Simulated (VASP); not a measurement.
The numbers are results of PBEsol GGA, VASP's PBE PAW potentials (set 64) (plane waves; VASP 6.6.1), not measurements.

A VASP calculation is set up with these files.

### INCAR
```
SYSTEM = TlCl
PREC = Accurate
ENCUT = 500
EDIFF = 1E-6
NELM = 100
ALGO = Normal
LREAL = .FALSE.
LASPH = .TRUE.
ISMEAR = 0
SIGMA = 0.05
GGA = PS
LMAXMIX = 4
LWAVE = .FALSE.
LCHARG = .FALSE.
IBRION = 2
ISIF = 3
NSW = 40
EDIFFG = -0.02
PSTRESS = 450
```

File POSCAR:
```
TlCl
1.0
  3.3208533574   0.0000000000   0.0000000000
  0.0000000000   3.3208533574   0.0000000000
  0.0000000000   0.0000000000   3.3208533574
Tl Cl
1 1
Cartesian
  0.0000000000   0.0000000000   0.0000000000
  1.6604266787   1.6604266787   1.6604266787
```

**KPOINTS**
```
Automatic mesh
0
Gamma
8 8 8
0 0 0
```

POTCAR, in this order: Tl_d Cl (PBE.64 set). Program: vasp_std.

The run wrote:

### OSZICAR
```
       N       E                     dE             d eps       ncg     rms          rms(c)
DAV:   1     0.962750480561E+02    0.96275E+02   -0.10637E+04  1052   0.129E+03
DAV:   2    -0.297832781830E+01   -0.99253E+02   -0.97036E+02  1268   0.271E+02
DAV:   3    -0.552662733766E+01   -0.25483E+01   -0.25449E+01  1088   0.413E+01
DAV:   4    -0.554161123447E+01   -0.14984E-01   -0.14983E-01  1214   0.369E+00
DAV:   5    -0.554177515903E+01   -0.16392E-03   -0.16392E-03  1136   0.363E-01    0.103E+01
DAV:   6    -0.539110340786E+01    0.15067E+00   -0.31482E-01  1070   0.494E+00    0.631E+00
DAV:   7    -0.538328169212E+01    0.78217E-02   -0.90694E-02  1130   0.233E+00    0.182E+00
DAV:   8    -0.538146958536E+01    0.18121E-02   -0.13957E-02  1046   0.108E+00    0.121E-01
DAV:   9    -0.538146537430E+01    0.42111E-05   -0.57494E-04  1130   0.225E-01    0.474E-02
DAV:  10    -0.538146339467E+01    0.19796E-05   -0.98129E-05  1098   0.903E-02    0.210E-02
DAV:  11    -0.538146371113E+01   -0.31646E-06   -0.10334E-05  1088   0.278E-02    0.842E-03
DAV:  12    -0.538146357306E+01    0.13807E-06   -0.81818E-07   568   0.947E-03
   1 F= 0.49046432E+01 E0= 0.49046441E+01  d E =0.490464E+01
       N       E                     dE             d eps       ncg     rms          rms(c)
DAV:   1    -0.149920761867E+02   -0.96106E+01   -0.22407E+02   980   0.146E+02    0.286E+01
DAV:   2    -0.380710794649E+01    0.11185E+02   -0.25196E+01   980   0.615E+01    0.829E+00
DAV:   3    -0.238729074615E+01    0.14198E+01   -0.34067E+00  1058   0.207E+01    0.371E+00
DAV:   4    -0.236118168470E+01    0.26109E-01   -0.18126E-01  1076   0.430E+00    0.220E+00
DAV:   5    -0.236636937247E+01   -0.51877E-02   -0.24270E-02  1058   0.160E+00    0.603E-01
DAV:   6    -0.236765099382E+01   -0.12816E-02   -0.27229E-03  1160   0.550E-01    0.232E-01
DAV:   7    -0.236764760566E+01    0.33882E-05   -0.31171E-04  1034   0.169E-01    0.584E-02
DAV:   8    -0.236765675429E+01   -0.91486E-05   -0.30518E-05  1022   0.800E-02    0.183E-02
DAV:   9    -0.236765696712E+01   -0.21284E-06   -0.49057E-06  1028   0.201E-02
   2 F= 0.55217947E+01 E0= 0.55225775E+01  d E =0.617152E+00
       N       E                     dE             d eps       ncg     rms          rms(c)
DAV:   1    -0.103216367657E+02   -0.79540E+01   -0.11254E+02   980   0.120E+02    0.139E+01
DAV:   2    -0.563888194772E+01    0.46828E+01   -0.79591E+00   980   0.276E+01    0.760E+00
DAV:   3    -0.477658198275E+01    0.86230E+00   -0.26239E+00   986   0.165E+01    0.629E+00
DAV:   4    -0.475767627185E+01    0.18906E-01   -0.70879E-02  1070   0.252E+00    0.181E+00
DAV:   5    -0.475349182410E+01    0.41844E-02   -0.13531E-02  1100   0.144E+00    0.154E-01
DAV:   6    -0.475352767458E+01   -0.35850E-04   -0.66696E-04  1064   0.239E-01    0.704E-02
DAV:   7    -0.475352841591E+01   -0.74134E-06   -0.16296E-05  1010   0.427E-02    0.107E-02
DAV:   8    -0.475352759972E+01    0.81619E-06   -0.10419E-06   490   0.928E-03
   3 F= 0.47533785E+01 E0= 0.47533785E+01  d E =-.151265E+00
       N       E                     dE             d eps       ncg     rms          rms(c)
DAV:   1    -0.470900084542E+01    0.44528E-01   -0.91524E-02   992   0.313E+00    0.413E-01
DAV:   2    -0.470492286900E+01    0.40780E-02   -0.75860E-03   980   0.935E-01    0.178E-01
DAV:   3    -0.470426689530E+01    0.65597E-03   -0.23529E-03   986   0.515E-01    0.124E-01
DAV:   4    -0.470426700225E+01   -0.10695E-06   -0.70456E-05  1040   0.769E-02    0.316E-02
DAV:   5    -0.470426787808E+01   -0.87583E-06   -0.77952E-06  1100   0.344E-02
   4 F= 0.47526200E+01 E0= 0.47526200E+01  d E =-.152023E+00
```

### OUTCAR
```
------------------------ aborting loop because EDIFF is reached ----------------------------------------
  FORCE on cell =-STRESS in cart. coord.  units (eV):
  Direction    XX          YY          ZZ          XY          YZ          ZX
  --------------------------------------------------------------------------------------
  Total        9.4333186      9.4333186      9.4333186      0.0000000      0.0000000      0.0000000
  in kB      448.8784718    448.8784718    448.8784718      0.0000000      0.0000000      0.0000000
  external PRESSURE =      -1.1215282 kB  Pullay stress =     450.0000000 kB
  volume of cell :       33.67
      direct lattice vectors                 reciprocal lattice vectors
     3.229104522  0.000000000  0.000000000     0.309683379  0.000000000 -0.000000000
    -0.000000000  3.229104522  0.000000000    -0.000000000  0.309683379  0.000000000
     0.000000000  0.000000000  3.229104522    -0.000000000 -0.000000000  0.309683379
  FREE ENERGIE OF THE ION-ELECTRON SYSTEM (eV)
  ---------------------------------------------------
  free  energy   TOTEN  =        -4.7042678781 eV

  energy  without entropy=       -4.7042678781  energy(sigma->0) =       -4.70426788
  enthalpy is  TOTEN    =         4.7526199918 eV   P V=        9.4568878699

 reached required accuracy - stopping structural energy minimisation
```
(Selected blocks of OUTCAR.)

File CONTCAR:
```
TlCl
   1.00000000000000
     3.2291045216419927    0.0000000000000000    0.0000000000000000
    -0.0000000000000000    3.2291045216419927    0.0000000000000000
     0.0000000000000000    0.0000000000000000    3.2291045216419927
  Tl              Cl
     1     1
Direct
     0.0000000000000000    0.0000000000000000    0.0000000000000000
     0.5000000000000000    0.5000000000000000    0.5000000000000000
```

### OUTCAR
```
 val. band max:        9.9468209784   @ k =   0.5000   0.1250   0.0000

 cond. band min:      10.5256109340   @ k =   0.5000   0.3750   0.3750


 Fermi energy:        10.2560193059

 k-point     1 :       0.0000    0.0000    0.0000
  band No.  band energies     occupation
      1      -8.1414      2.00000
      2      -1.9300      2.00000
      3      -1.9300      2.00000
      4      -0.9363      2.00000
      5      -0.9363      2.00000
      6      -0.9363      2.00000
      7       4.4840      2.00000
      8       5.7043      2.00000
      9       5.7043      2.00000
     10       5.7043      2.00000
     11      16.0897      0.00000
     12      16.0897      0.00000
     13      20.4564      0.00000
     14      20.4564      0.00000

 k-point     2 :       0.1250    0.0000    0.0000
  band No.  band energies     occupation
      1      -8.0064      2.00000
      2      -1.9146      2.00000
      3      -1.8548      2.00000
      4      -1.0136      2.00000
      5      -1.0136      2.00000
      6      -0.9296      2.00000
      7       3.3287      2.00000
      8       5.8959      2.00000
      9       5.8959      2.00000
     10       6.7160      2.00000
     11      16.0619      0.00000
     12      16.1937      0.00000
     13      19.4944      0.00000
     14      19.4944      0.00000

 k-point     3 :       0.2500    0.0000    0.0000
  band No.  band energies     occupation
      1      -7.6446      2.00000
      2      -1.8769      2.00000
      3      -1.7382      2.00000
      4      -1.1898      2.00000
      5      -1.1898      2.00000
      6      -0.9136      2.00000
      7       1.9248      2.00000
      8       6.3765      2.00000
      9       6.3765      2.00000
     10       7.9641      2.00000
     11      15.0313      0.00000
     12      15.9901      0.00000
     13      17.8029      0.00000
     14      17.8029      0.00000

 k-point     4 :       0.3750    0.0000    0.0000
  band No.  band energies     occupation
...
```

Energy and stress use the plane-wave basis of the starting cell. Unless said otherwise, spin-orbit coupling is left out, though it shifts the bands of the heavy elements here.

The compound is TlCl in the CsCl type structure. This run relaxes it under an external pressure of 45 GPa. Symmetry was kept, so distortions that lower it aren't found.
